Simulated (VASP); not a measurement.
# Li2Si4P (P6/mmm) in VASP: a series of runs

The runs below take Li2Si4P through relaxation of cell and atoms, single point, with PBE.

All numbers are computed with VASP 6.6.1; they aren't measurements. Logs are shortened: lines on timing, memory, paths and dates and some standing lists are left out, and cuts for length are marked.

**1. The cell of the first run**

It takes space group P6/mmm (No. 191, hexagonal). The conventional cell has a = 5.526 Å, b = 5.526 Å, c = 4.406 Å, α = 90.00°, β = 90.00°, γ = 120.00°. Li (site symmetry -6m2) has 3 Si at 1.60 Å as nearest neighbours. Around Si (site symmetry mmm) lie 2 Li at 1.60 Å. Si (site symmetry 6/mmm) has 2 P at 2.20 Å as nearest neighbours. P (site symmetry 6/mmm) has 2 Si at 2.20 Å as nearest neighbours.

The cell was built by a generator and needn't be a form met in nature.

**2. Relaxation of cell and atoms, PBE (random cell by space group and Wyckoff sites (P6/mmm, No. 191))**

INCAR

```
ALGO = Fast ; EDIFF = 1E-7
EDIFFG = -0.04 ; ENCUT = 600
GGA = PE ; IBRION = 2
ISIF = 3 ; ISMEAR = 0
LASPH = T ; LCHARG = F
LREAL = F ; LWAVE = F
NELM = 100 ; NSW = 90
PREC = Accurate ; SIGMA = 0.1
```

KPOINTS

```
k-points
0
Gamma
  6 6 4
```

POSCAR

```
Li2Si4P
1.0
    5.5263653900      0.0000000000      0.0000000000
   -2.7631826900      4.7859728100      0.0000000000
    0.0000000000      0.0000000000      4.4057476400
Li Si P
2 4 1
Direct
    0.3333333300      0.6666666700      0.5000000000
    0.6666666700      0.3333333300      0.5000000000
    0.5000000000      0.0000000000      0.5000000000
    0.0000000000      0.5000000000      0.5000000000
    0.5000000000      0.5000000000      0.5000000000
    0.0000000000      0.0000000000      0.5000000000
    0.0000000000      0.0000000000      0.0000000000
```

Potentials or basis: VASP PAW PBE potentials, release 64 (Li_sv, Si, P).

Command:

```console
$ cat potpaw_PBE.64/Li_sv/POTCAR potpaw_PBE.64/Si/POTCAR potpaw_PBE.64/P/POTCAR > POTCAR
$ mpirun -np 1 vasp_std > vasp.out
```

OUTCAR:

```text
EDIFF = 1E-7
   EDIFFG = -0.04
   ENCUT = 600
   GGA = PE
   IBRION = 2
   ISIF = 3
   ISMEAR = 0
   LASPH = T
   LREAL = F
   NELM = 100
   NSW = 90
   PREC = Accurate

 ion  position               nearest neighbor table
   1  0.333  0.667  0.500-   3 1.60   4 1.60   5 1.60
   2  0.667  0.333  0.500-   3 1.60   4 1.60   5 1.60
   3  0.500  0.000  0.500-   1 1.60   2 1.60   5 2.76   5 2.76   4 2.76   4 2.76   6 2.76   6 2.76

   4  0.000  0.500  0.500-   1 1.60   2 1.60   6 2.76   6 2.76   3 2.76   3 2.76   5 2.76   5 2.76

   5  0.500  0.500  0.500-   1 1.60   2 1.60   3 2.76   3 2.76   6 2.76   6 2.76   4 2.76   4 2.76

   6  0.000  0.000  0.500-   7 2.20   7 2.20   4 2.76   4 2.76   5 2.76   5 2.76   3 2.76   3 2.76

   7  0.000  0.000  0.000-   6 2.20   6 2.20

  LATTYP: Found a hexagonal cell.
 ALAT       =     5.5263653900
 C/A-ratio  =     0.7972233700

  Lattice vectors:

 A1 = (   5.5263653900,   0.0000000000,   0.0000000000)
 A2 = (  -2.7631826900,   4.7859728100,   0.0000000000)
 A3 = (   0.0000000000,   0.0000000000,   4.4057476400)

Analysis of symmetry for initial positions (statically):
=====================================================================
 Subroutine PRICEL returns:
 Original cell was already a primitive cell.

 Routine SETGRP: Setting up the symmetry group for a
 hexagonal supercell.

 Subroutine GETGRP returns: Found 24 space group operations
 (whereof 24 operations were pure point group operations)
 out of a pool of 24 trial point group operations.

The static configuration has the point symmetry D_6h.

Analysis of symmetry for dynamics (positions and initial velocities):
=====================================================================
 Subroutine PRICEL returns:
 Original cell was already a primitive cell.

 Routine SETGRP: Setting up the symmetry group for a
 hexagonal supercell.

 Subroutine GETGRP returns: Found 24 space group operations
 (whereof 24 operations were pure point group operations)
 out of a pool of 24 trial point group operations.

The dynamic configuration has the point symmetry D_6h.

 Subroutine INISYM returns: Found 24 space group operations
 (whereof 24 operations are pure point group operations),
 and found     1 'primitive' translations

----------------------------------------------------------------------------------------

                                     Primitive cell

  volume of cell :     116.5278

  direct lattice vectors                    reciprocal lattice vectors
     5.526365390  0.000000000  0.000000000     0.180950757  0.104471968  0.000000000
    -2.763182690  4.785972810  0.000000000     0.000000000  0.208943937  0.000000000
     0.000000000  0.000000000  4.405747640     0.000000000  0.000000000  0.226976232

  length of vectors
     5.526365390  5.526365380  4.405747640     0.208943936  0.208943937  0.226976232

  position of ions in fractional coordinates (direct lattice)
     0.333333330  0.666666670  0.500000000
     0.666666670  0.333333330  0.500000000
     0.500000000  0.000000000  0.500000000
     0.000000000  0.500000000  0.500000000
     0.500000000  0.500000000  0.500000000
     0.000000000  0.000000000  0.500000000
     0.000000000  0.000000000  0.000000000

  ion indices of the primitive-cell ions
   primitive index   ion index
                 1           1
                 2           2
                 3           3
                 4           4
                 5           5
                 6           6
                 7           7

----------------------------------------------------------------------------------------

 KPOINTS: k-points

Automatic generation of k-mesh.
 Grid dimensions read from file:
 generate k-points for:    6    6    4

 Generating k-lattice:

  Cartesian coordinates                     Fractional coordinates (reciprocal lattice)
     0.030158459  0.017411995  0.000000000     0.166666667  0.000000000  0.000000000
     0.000000000  0.034823989  0.000000000     0.000000000  0.166666667  0.000000000
     0.000000000  0.000000000  0.056744058     0.000000000  0.000000000  0.250000000

  Length of vectors
     0.034823989  0.034823989  0.056744058

  Shift w.r.t. Gamma in fractional coordinates (k-lattice)
     0.000000000  0.000000000  0.000000000

 Subroutine IBZKPT returns following result:
 ===========================================

 Found     21 irreducible k-points:

 Following reciprocal coordinates:
            Coordinates               Weight
  0.000000  0.000000  0.000000      1.000000
  0.166667 -0.000000  0.000000      6.000000
  0.333333 -0.000000  0.000000      6.000000
  0.500000 -0.000000  0.000000      3.000000
  0.166667  0.166667  0.000000      6.000000
  0.333333  0.166667  0.000000     12.000000
[... 13 lines left out ...]
  0.333333  0.166667  0.500000     12.000000
  0.333333  0.333333  0.500000      2.000000
   k-points           NKPTS =     21   k-points in BZ     NKDIM =     21   number of bands    NBANDS=     17
   number of dos      NEDOS =    301   number of ions     NIONS =      7
   total plane-waves  NPLWV =  82944
   dimension x,y,z NGX =    48 NGY =   48 NGZ =   36
   dimension x,y,z NGXF=    96 NGYF=   96 NGZF=   72
   ions per type =               2   4   1
   NGX,Y,Z   is equivalent  to a cutoff of  14.44, 14.44, 13.58 a.u.
   NGXF,Y,Z  is equivalent  to a cutoff of  28.88, 28.88, 27.17 a.u.
 SYSTEM =  unknown system
   PREC   = accura    normal or accurate (medium, high low for compatibility)
   ISTART =      0    job   : 0-new  1-cont  2-samecut
   ICHARG =      2    charge: 1-file 2-atom 10-const
   ISPIN  =      1    spin polarized calculation?
   LNONCOLLINEAR =      F non collinear calculations
   LSORBIT =      F    spin-orbit coupling
   LASPH  =      T    aspherical Exc in radial PAW
   ENCUT  =  600.0 eV  44.10 Ry    6.64 a.u.  11.04 11.04  8.80*2*pi/ulx,y,z
   NELM   =    100;   NELMIN=  2; NELMDL= -5     # of ELM steps
   EDIFF  = 0.1E-06   stopping-criterion for ELM
   LREAL  =      F    real-space projection
   EDIFFG = -.4E-01   stopping-criterion for IOM
   NSW    =     90    number of steps for IOM
   IBRION =      2    ionic relax: 0-MD 1-quasi-New 2-CG
   NFREE  =      1    steps in history (QN), initial steepest desc. (CG)
   ISIF   =      3    stress and relaxation
   ISYM   =      2    0-nonsym 1-usesym 2-fastsym
   POTIM  = 0.5000    time-step for ionic-motion
   TEBEG  =    0.0;   TEEND  =   0.0 temperature during run
   PSTRESS=    0.0 pullay stress
   NELECT =      27.0000    total number of electrons
   NUPDOWN=      -1.0000    fix difference up-down
   EMIN   =  10.00;   EMAX   =-10.00  energy-range for DOS
   EFERMI =   0.00;   METHOD = LEGACY
   ISMEAR =     0;   SIGMA  =   0.10  broadening in eV -4-tet -1-fermi 0-gaus
   EFERMI_NEDOS =   21; number of points for ismear=-14 and -15
   IALGO  =     68    algorithm
   IMIX   =      4    mixing-type and parameters
     AMIX     =   0.40;   BMIX     =  1.00
     AMIX_MAG =   1.60;   BMIX_MAG =  1.00
  volume/ion in A,a.u.               =      16.65       112.34
  Fermi-wavevector in a.u.,A,eV,Ry     =   1.005510  1.900138 13.756168  1.011050
  Thomas-Fermi vector in A             =   2.138194
   LORBIT       =      0    0 simple, 1 ext, 2 COOP (PROOUT), +10 PAW based schemes
   GGA     = PE    functional components
   LHFCALC =     F    Hartree Fock is set to
   AEXX    =    0.0000 exact exchange contribution
   IVDW    =     0    specifies the selected vdW correction
   LEPSILON=     F    determine dielectric tensor
   LRPA    =     F    only Hartree local field effects (RPA)
 conjugate gradient relaxation of ions
 non-spin polarized calculation
 RMM-DIIS sequential band-by-band and
 Gauss-broadening in eV      SIGMA  =   0.10
  energy-cutoff  :      600.00
  volume of cell :      116.53
 maximum number of plane-waves:      3912
 NGX is ok and might be reduce to    48
   NGX = 23   NGY = 23   NGZ = 17

--------------------------------------- Ionic step        1  -------------------------------------------

 number of electron      27.0000005 magnetization

 Free energy of the ion-electron system (eV)
  ---------------------------------------------------
  ext. energy  EPLUGINS =         0.00000000
  ---------------------------------------------------
  free energy    TOTEN  =        -6.30763791 eV

  energy without entropy =       -6.27441089  energy(sigma->0) =       -6.29102440

 E-fermi :   4.9262     XC(G=0):  -9.3304

 val. band max:        4.9175161047   @ k =   0.3333  -0.0000   0.0000
 cond. band min:       4.9311141313   @ k =   0.5000  -0.0000   0.0000
 fundamental gap:      0.0135980266
 Fermi energy:         4.9261938675

 k-point     1 :       0.0000    0.0000    0.0000
  band No.  band energies     occupation
      1     -42.6766      2.00000
      2     -42.6316      2.00000
      3      -7.2735      2.00000
      4      -2.7170      2.00000
      5      -1.3909      2.00000
      6      -1.3909      2.00000
[... 9 lines left out ...]
     16       7.4405      0.00000
     17       7.9066      0.00000
[... 514 lines left out ...]
  FREE ENERGIE OF THE ION-ELECTRON SYSTEM (eV)
  ---------------------------------------------------
  free  energy   TOTEN  =       -17.7448357395 eV

  energy  without entropy=      -17.7192458057  energy(sigma->0) =      -17.73204077

[... ionic steps 4 to 12 ...]

--------------------------------------- Ionic step       13  -------------------------------------------

 number of electron      27.0000036 magnetization

------------------------ aborting loop because EDIFF is reached ----------------------------------------

  FORCE on cell =-STRESS in cart. coord.  units (eV):
  Direction    XX          YY          ZZ          XY          YZ          ZX
  --------------------------------------------------------------------------------------
  -------------------------------------------------------------------------------------
  Total        0.0811156      0.0811156      0.4751540      0.0000000     -0.0000000     -0.0000000
  in kB        0.6192288      0.6192288      3.6272799      0.0000000     -0.0000000     -0.0000000
  external PRESSURE =       1.6219125 kB  Pullay stress =       0.0000000 kB
[... 67 lines left out ...]
  energy  without entropy=      -18.5485069022  energy(sigma->0) =      -18.56133914

--------------------------------------- Ionic step       15  -------------------------------------------

 number of electron      27.0000035 magnetization

 Free energy of the ion-electron system (eV)
  ---------------------------------------------------
  ext. energy  EPLUGINS =         0.00000000
  ---------------------------------------------------
  free energy    TOTEN  =       -18.57462818 eV

  energy without entropy =      -18.54948263  energy(sigma->0) =      -18.56205540

 E-fermi :   0.9932     XC(G=0):  -7.3642

 val. band max:        0.9826137784   @ k =   0.3333   0.1667   0.5000
 cond. band min:       1.0258132038   @ k =   0.3333  -0.0000   0.5000
 fundamental gap:      0.0431994254
 Fermi energy:         0.9931538135

 k-point     1 :       0.0000    0.0000    0.0000
  band No.  band energies     occupation
      1     -44.3984      2.00000
      2     -44.3972      2.00000
      3     -11.1972      2.00000
      4      -6.0801      2.00000
      5      -5.3936      2.00000
      6      -5.3936      2.00000
[... 9 lines left out ...]
     16       3.2677      0.00000
     17       3.2677      0.00000
[... 432 lines left out ...]
  FREE ENERGIE OF THE ION-ELECTRON SYSTEM (eV)
  ---------------------------------------------------
  free  energy   TOTEN  =       -18.5746281760 eV

  energy  without entropy=      -18.5494826271  energy(sigma->0) =      -18.56205540

 reached required accuracy - stopping structural energy minimisation
```

Wall time 32 min (1 thread of Intel Xeon Platinum 8559C (Emerald Rapids), shared host); peak memory 0.33 GiB.

What came out:

| Item | Value |
| --- | --- |
| Free energy | -18.5746 eV |
| Relaxed volume | 30.10 Å³/atom |
| Relaxed cell | a = 7.725 Å, b = 7.725 Å, c = 4.077 Å, α = 90.00°, β = 90.00°, γ = 120.00° |
| Space group after relaxing (to 0.05 Å) | P6/mmm (No. 191) |
| Energy gained by relaxing | 1752.4 meV/atom |
| Ionic steps | 15 |
| Pressure after relaxing | 0.0 GPa |
| Band gap on the k mesh | none (metal or under the smearing width) |

The path:
```csv
step,energy change (eV),largest force (eV/Å),pressure (GPa),volume (Å³)
1,0.0000,0.0000,42.01,116.53
2,-10.9626,0.0000,2.67,203.17
3,-11.4372,0.0000,0.39,219.36
4,-11.6052,0.0000,-2.19,253.85
5,-11.6584,0.0000,-1.09,233.29
6,-11.6590,0.0000,-0.93,230.10
7,-11.8081,0.0000,-0.90,227.41
8,-11.6971,0.0000,-0.52,223.37
9,-11.8595,0.0000,-0.70,218.62
10,-12.0908,0.0000,0.83,204.04
11,-12.2599,0.0000,0.17,210.04
12,-12.2662,0.0000,0.15,210.04
13,-12.2662,0.0000,0.16,209.88
14,-12.2665,0.0000,-0.10,211.31
15,-12.2670,0.0000,0.01,210.68
```

Final structure:
```xyz
7
Lattice="7.7250 0.0000 0.0000 -3.8625 6.6901 0.0000 0.0000 0.0000 4.0765" Properties=species:S:1:pos:R:3 pbc="T T T"
Li    0.0000    4.4600    2.0383
Li    3.8625    2.2300    2.0383
Si    3.8625    0.0000    2.0383
Si   -1.9313    3.3450    2.0383
Si    1.9313    3.3450    2.0383
Si    0.0000    0.0000    2.0383
P     0.0000    0.0000    0.0000
```

Levels at points of the mesh, in eV from the Fermi level:
| k point | band 9 | band 10 | band 11 | band 12 | band 13 | band 14 | band 15 | band 16 | band 17 |
| --- | --- | --- | --- | --- | --- | --- | --- | --- | --- |
| (0.00, 0.00, 0.00) | -3.30 | -1.78 | -1.49 | -0.50 | -0.50 | 1.18 | 1.65 | 2.27 | 2.27 |
| (0.50, 0.00, 0.00) | -2.65 | -1.99 | -1.23 | -0.51 | -0.50 | 0.23 | 0.80 | 1.43 | 2.25 |
| (0.00, 0.00, 0.50) | -1.60 | -1.60 | -1.32 | -1.32 | -0.79 | -0.12 | -0.12 | 0.60 | 0.60 |
| (0.50, 0.00, 0.50) | -1.43 | -0.87 | -0.84 | -0.78 | -0.52 | -0.20 | -0.09 | 0.06 | 0.08 |

Caveat: the cutoff is under 1.25 times the usual one of these potentials, so pressure, stress and relaxed cells hold a basis-set (Pulay) error; the volume moved by over 15 % at a fixed basis, so the end points are rough.

**3. Single point, PBE (random cell by space group and Wyckoff sites (P6/mmm, No. 191))**

INCAR

```
PREC     = Accurate       # precision mode
ENCUT    = 520            # plane-wave cutoff, eV
EDIFF    = 1E-7           # SCF threshold, eV
ISMEAR   = 0              # smearing method
SIGMA    = 0.1            # smearing width, eV
LREAL    = False          # projectors in reciprocal space
LASPH    = True           # aspherical terms in the spheres
NELM     = 100            # most SCF steps
ALGO     = Normal         # electronic algorithm
ISIF     = 2              # what is computed and relaxed
LWAVE    = False          # write WAVECAR
LCHARG   = True           # write CHGCAR
GGA      = PE             # functional
LELF     = True           # ELF
LVHAR    = True         
NBANDS   = 22             # bands
```

KPOINTS

```
Automatic mesh
0
Gamma
  6 6 4
```

POSCAR is that of step 2.

Potentials or basis: VASP PAW PBE potentials, release 64 (Li_sv, Si, P).

Command:

```console
$ cat potpaw_PBE.64/Li_sv/POTCAR potpaw_PBE.64/Si/POTCAR potpaw_PBE.64/P/POTCAR > POTCAR
$ mpirun -np 1 vasp_std > vasp.out
```

Wall time 43 s (1 thread of Intel Xeon Platinum 8559C (Emerald Rapids), shared host); peak memory 0.24 GiB.

It converged, with:

```yaml
Free_energy: -6.2990 eV
Band_gap_on_the_k_mesh: none (metal or under the smearing width)
```

Levels at points of the mesh, in eV from the Fermi level:
```
           k point  band 10  band 11  band 12  band 13  band 14  band 15  band 16  band 17  band 18  band 19
(0.00, 0.00, 0.00)    -2.89    -1.29    -0.96     0.30     0.30     2.51     2.51     2.98     3.49     3.49
(0.50, 0.00, 0.00)    -1.55    -1.52    -0.97    -0.82    -0.06     0.00     1.26     1.77     2.08     3.24
(0.00, 0.00, 0.50)    -2.95    -1.47    -1.47    -0.56     1.02     1.02     1.75     2.67     2.67     3.10
(0.50, 0.00, 0.50)    -1.81    -1.48    -1.41    -0.92    -0.05     0.92     1.62     2.29     2.47     4.29
```

Caveat: the cutoff is under 1.25 times the usual one of these potentials, so pressure, stress and relaxed cells hold a basis-set (Pulay) error; the pressure on the cell as given is tens of GPa.
